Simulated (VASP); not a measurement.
Input:

```
CELL_PARAMETERS angstrom
     -0.03938     1.96907     1.96907
      1.96907    -0.03938     1.96907
      1.92969     1.92969     0.00000
ATOMIC_POSITIONS crystal
  Pd 0.00000 0.00000 0.00000
```

Calculation: PBE GGA, VASP's PBE PAW potentials (set 64) (plane waves; VASP). Numerical set-up: 480 eV cut-off, 14×14×14 Γ-centred mesh, first-order Methfessel-Paxton smearing of 0.10 eV, potentials Pd.

What does the run give for the energy per atom (σ→0), band gap (on the k-mesh) with the smallest direct gap where there is one?

- band gap (on the k-mesh) = none (metal, semimetal or under 0.01 eV)
- energy per atom (σ→0) = -5.201 eV/atom

The absolute energy has meaning only against runs of the same code, potentials and settings.

The compound is Pd in the fcc structure. This cell was strained or had an atom moved on purpose.
